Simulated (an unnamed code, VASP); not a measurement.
## Cross-check of WS2 between VASP and the unnamed code

Aim: how closely do two programs agree when they are given the same cell, functional and k mesh? The cell is taken from a series of runs on this material, whose earlier steps may have relaxed, scaled, displaced or heated it; both programs get it as it stands.

Program: the unnamed code. Level of theory: plane waves, with VASP 6.6.1 beside it; PBE. Results are calculated unless marked as measured.

### 1. Set-up

The cell holds 3 atoms: 1 W and 2 S. Its edges and angles: a = 3.220 Å, b = 3.220 Å, c = 29.500 Å, α = 90.0°, β = 90.0°, γ = 120.0°. Vacuum lies along c.

### 2. The unnamed code: G0W0 gap, PBE

The unnamed code runs on its default PAW (the set named soft_2) files.

Quasiparticle shifts depend on high empty states and on the cores, so they are the hardest test of two PAW sets.

File input.yaml:

```yaml
crystal:
  lattice:
    - [3.2195608733, 0.0, 0.0]
    - [-1.6097804367, 2.7882215053, 0.0]
    - [0.0, 0.0, 29.5]
  atoms:
    - { symbol: W, position: [0.3333333333, 0.6666666667, 0.5] }
    - { symbol: S, position: [0.6666666667, 0.3333333333, 0.5528885933] }
    - { symbol: S, position: [0.6666666667, 0.3333333333, 0.4471114067] }
  periodic: [true, true, false]
kpoints:
  mp_grid: { grid: [6, 6, 1] }
hamiltonian:
  xc: pbe
scf:
  occupations: { method: fixed }
gw:
  n_empty_bands: 345
  ecut_chi: 70.0
  qp_bands: [v2, c2]
  qp_kpoints: band_edges
  screening: { model: contour_deformation }
```

Started as:

```
dft run input.yaml --threads 3 --pin off --max-ram 92160MiB --backend cuda --devices 1 --max-vram 13GiB --events-out ev --progress --plain --runs-dir out
```

Numbers of over 12 decimals in the logs are rounded to 6 here.

Log:

```text
GPUs: using 1 of 1 available (devices: 1).
Engine: dft, x86_64-unknown-linux-gnu
Pseudopotentials: kind: paw
Pseudopotential: W, paw, valence charge 14, recommended cutoff 420 eV (normal), W.paw
Pseudopotential: S, paw, valence charge 6, recommended cutoff 420 eV (normal), S.paw
Functional definition: PBE
  parameter kappa = 0.804
  parameter beta = 0.066725
  exchange = pbe_x(kappa = kappa, mu = beta*pi^2/3)
  correlation = pbe_c(beta = beta)
device memory: the entry about to start is reckoned to put 1.9 GiB on a device that reports 13.7 GiB free (of which the cap on the GPU budget leaves the run 13.0 GiB)
GPU FFT provider: cuFFT
GPU libraries: cuBLAS 13.8.2, cuFFT 12.4.0, cuSOLVER 12.3.4
Crystal: 3 atoms, lattice volume = 264.817 Å³
Basis set: ecut = 420 eV, 5259 PW (Γ)
Bands: 17, of which v1, the nominal top of the filled ones, is band 13 counted from 1 (12 counted from 0)
Symmetry: 12 space group operations
Space group: P-6m2 (ITA 187), of the structure as read, at distance tolerance 6.4e-5 Å
k-points: 7 of 36 (time reversal used)
Non-local potential: W, projectors of the file, l = 0: 3, l = 1: 2, l = 2: 2, l = 3: 1
Non-local potential: S, projectors of the file, l = 0: 2, l = 1: 2, l = 2: 2
PAW form: soft (Blöchl's): semilocal exchange-correlation on the pseudo side does not see the compensation charge
PAW one-centre angular grid: W, 590 points (default); XC on 64 Gauss nodes
PAW one-centre angular grid: S, 110 points (default); XC on 64 Gauss nodes
Initial density: superposition of atomic densities (neutral atoms: chi_scale 0, normalization atom), corrected by the library's trained network
Initial wavefunctions: pseudopotential atomic-orbital guess
GPU buffer pool allocated for 115200 grid points (all kernels)
GPU transforms: local potential and band sums: pruned to the plane-wave sphere, on 24×24×200
Functional: x = pbe(κ = 0.804, μ = 0.219515), c = pbe(β = 0.066725)
SCF iter   1: F=—  HF=-12191.416860 eV  |F-HF|=—  |Δ(HF+E_count)|=         —  Δρ=2.52e-3  dr2=1.87e-2  ethr=1.77e-3  ⟨swp⟩=7.7  Hψ=814  notcnv=0  defer=12
preconditioner: auto → none  [insulator: Δε(μ)=1.545 eV  Ē_g=8.568 eV  n_scr=16 (ndim 8)  ℏωp=9.7 eV  f_vac=0.762  ε∞_Penn≈2.3]
SCF iter   2: F=—  HF=-12191.429731 eV  |F-HF|=—  |Δ(HF+E_count)|=   1.29e-2  Δρ=2.53e-3  dr2=5.26e-2  ethr=7.20e-5  ⟨swp⟩=4.7  Hψ=376  notcnv=0  defer=14
SCF iter   3: F=—  HF=-12191.422690 eV  |F-HF|=—  |Δ(HF+E_count)|=   7.04e-3  Δρ=9.78e-4  dr2=1.90e-3  ethr=7.20e-5  ⟨swp⟩=4.0  Hψ=233  notcnv=0  defer=14
SCF iter   4: F=—  HF=-12191.424558 eV  |F-HF|=—  |Δ(HF+E_count)|=   1.87e-3  Δρ=2.18e-4  dr2=7.63e-5  ethr=7.32e-6  ⟨swp⟩=3.4  Hψ=281  notcnv=0  defer=14
SCF iter   5: F=—  HF=-12191.424628 eV  |F-HF|=—  |Δ(HF+E_count)|=   6.92e-5  Δρ=5.48e-5  dr2=4.84e-6  ethr=2.93e-7  ⟨swp⟩=3.6  Hψ=287  notcnv=0  defer=14
SCF iter   6: F=—  HF=-12191.424633 eV  |F-HF|=—  |Δ(HF+E_count)|=   5.09e-6  Δρ=1.27e-5  dr2=2.43e-7  ethr=1.86e-8  ⟨swp⟩=3.1  Hψ=232  notcnv=0  defer=14
SCF iter   7: F=-12191.424633 eV  HF=-12191.424633 eV  |F-HF|=2.79e-8  |Δ(HF+E_count)|=   1.47e-7  Δρ=2.31e-6  dr2=5.73e-9  ethr=3.85e-10  ⟨swp⟩=12.3  Hψ=802  notcnv=0
SCF 1 converged in 7 iterations: F = -12191.424633 eV  dr2 = 5.73e-9
  greatest PAW one-centre occupation: 1.000 electrons in one spin orbital (limit 2), on the W atom at site 0 (counted from 0), in its partial waves of l = 0
device memory: the entry about to start is reckoned to put 2.7 GiB on a device that reports 13.6 GiB free (of which the cap on the GPU budget leaves the run 13.0 GiB)
NSCF: frozen V_eff on 7 k-points
the band table was solved once the SCF had ended and its energy, with any forces and stress, was formed, with the checks that follow a solve (1088 applications of the Hamiltonian). They found nothing against the state; the energy, forces and stress were not computed again (output.eigenvalues in the input reference)
device memory: the entry about to start is reckoned to put 5.9 GiB on a device that reports 13.6 GiB free (of which the cap on the GPU budget leaves the run 13.0 GiB)
NSCF: frozen V_eff on 7 k-points
G₀W₀ screening: q 1/7
[... further progress lines ...]
SCF converged after 7 iterations
Free energy (F): -12191.424633 eV
Harris-Foulkes:  -12191.424633 eV  (|F-HF|=2.79e-8)
Internal energy: -12191.424633 eV  (E = F + TS)
E sigma→0 (E₀):  -12191.424633 eV
Fermi energy:    -5.675619 eV
--- Per-component energies (eV) ---
  E_band       = -622.919020
  E_kinetic    = 663.889267
  E_local      = -42107.961423  (includes V_loc(G=0)·N_el)
  E_nonlocal   = 57.218586
  E_hartree    = 20656.312214
  E_xc         = -461.189176
  E_vxc        = -413.719971  (∫ρ·V_xc dr)
  E_paw        = -9763.005016  (= ΣΔE_a)
  E_vpaw       = -134.969229  (= ΣTr[D̂ρ^β])
  E_aug_tail   = -0.000057  (compensation charges beyond the density's cutoff)
  E_ewald      = 18763.310973
  E_smearing   = -0.000000  (= −TS)
  E_closure    = 0.000000  (closes the sum)
  Σ components = -12191.424633   (vs F -12191.424633, Δ=0.00e0)
--- Band table (eV; the first three rows and the last of 7) ---
  k-point 0: bands = [... 9 lower, -7.7327, -7.4473, -7.4473, -5.6756, -2.9547, -2.9547, -2.7712, -2.7712]
  k-point 1: bands = [... 9 lower, -8.2541, -8.0182, -7.1169, -6.0381, -3.3666, -3.0862, -3.0304, -2.2647]
  k-point 2: bands = [... 9 lower, -8.8382, -7.5757, -7.4572, -6.8824, -3.2779, -3.1610, -2.1878, -1.3754]
  k-point 6: bands = [... 9 lower, -9.6135, -8.9143, -8.0292, -5.7662, -4.0882, -2.3462, -1.8006, -0.4207]
--- G₀W₀: contour deformation, 7 samples at zero and on the imaginary axis and 2 off it, 36 q-points, 345 empty bands' worth ---
  eigenvalues of the whole cell's RPA ε∞ on this k-mesh (on a slab, of 1 + 4πα/V) = 1.1657, 3.9141, 3.9141; static W/v taken at q = 0 is 0.467711
  gw.qp_kpoints: band_edges: 7 of 7 stored k-points solved, in 1 pass; an edge of the gap read off the rows below is read off those points alone
    ik  band        ε_KS         Σx   Σc(E_QP)       V_xc       Z   E_QP_lin       E_QP  E_QP is
     0    12     -7.4473   -20.1266     1.7975   -18.1396  0.7226    -7.6378    -7.6368  root
     0    13     -5.6756   -18.2050     0.7831   -17.2305  0.7287    -5.8680    -5.8670  root
     0    14     -2.9547   -13.6284    -3.9184   -18.2607  0.7287    -2.2215    -2.2408  root
     0    15     -2.9547   -13.6284    -3.9184   -18.2607  0.7287    -2.2215    -2.2408  root
     1    12     -7.1169   -18.1783     2.3328   -15.4483  0.7234    -7.5194    -7.5140  root
     1    13     -6.0381   -18.8655     1.0125   -17.6733  0.7242    -6.2187    -6.2178  root
     1    14     -3.3666   -12.8450    -3.6100   -17.0288  0.7292    -2.7810    -2.7928  root
     1    15     -3.0862   -14.1477    -3.7251   -18.5216  0.7189    -2.4210    -2.4374  root
     2    12     -7.4572   -19.4951     2.2321   -16.9893  0.7178    -7.7334    -7.7309  root
     2    13     -6.8824   -18.4546     1.3713   -16.8510  0.7179    -7.1166    -7.1148  root
     2    14     -3.2779   -15.2903    -3.9929   -19.9531  0.7196    -2.5907    -2.6079  root
     2    15     -3.1610   -13.8158    -3.9310   -18.3459  0.7220    -2.5479    -2.5618  root
     3    12     -7.1088   -18.9829     2.2024   -16.4860  0.7242    -7.4063    -7.4034  root
     3    13     -6.6343   -17.8986     1.4535   -16.1355  0.7277    -6.9469    -6.9438  root
     3    14     -3.0586   -16.5215    -4.3770   -21.6009  0.7128    -2.3353    -2.3561  root
     3    15     -2.5933   -15.9146    -4.5454   -21.1050  0.6997    -1.9275    -1.9484  root
     4    12     -7.0809   -18.6582     2.4300   -15.8498  0.7212    -7.4643    -7.4594  root
     4    13     -6.5832   -19.3589     1.2614   -17.9250  0.7185    -6.7567    -6.7558  root
     4    14     -3.6928   -13.2240    -3.5749   -17.3768  0.7325    -3.1036    -3.1149  root
     4    15     -3.0226   -14.6836    -4.0788   -19.4025  0.7162    -2.3654    -2.3825  root
     5    12     -7.6545   -19.1283     2.6550   -16.0972  0.7086    -8.0362    -8.0306  root
     5    13     -6.3679   -18.8454     1.0907   -17.5689  0.7254    -6.5547    -6.5537  root
     5    14     -3.2810   -15.3084    -3.8137   -19.7407  0.7203    -2.6478    -2.6624  root
     5    15     -2.6328   -15.4875    -4.5648   -20.7235  0.7074    -1.9397    -1.9616  root
     6    12     -8.0292   -19.7649     2.8150   -16.5995  0.6948    -8.3845    -8.3795  root
     6    13     -5.7662   -18.9073     0.5538   -18.2200  0.7300    -5.9001    -5.8997  root
     6    14     -4.0882   -15.6627    -3.4462   -19.7299  0.7298    -3.4549    -3.4671  root
     6    15     -2.3462   -12.2135    -4.2589   -17.1383  0.7273    -1.6619    -1.6803  root
```

Wall time 26 s (1 × NVIDIA H100 80GB HBM3 (shared by up to 6 runs) with 3 threads of AMD EPYC 7R13 (Zen 3), shared host); peak memory 1.5 GiB.

Reading the cycles: dr2 is the Hartree energy of the density residual (eV), the measure of convergence; HF is the Harris–Foulkes estimate of the energy, which meets the free energy F at convergence.

(Continued in part 2 of 2.)

[Lines on the potential files, build, host, timing and source positions are cut from VASP's logs without a mark.]

[Logs are printed without paths, hosts, clocks, repeated set-up lines and the standing remarks that a program may print on its own settings, such as how far it seeks lower states.]

[Hosts, paths, dates, database ids (printed as entryN), source tags and the programs' standing remarks are cut or masked in the printed files.]

[VASP runs that did not converge can be left out without a line of their own.]
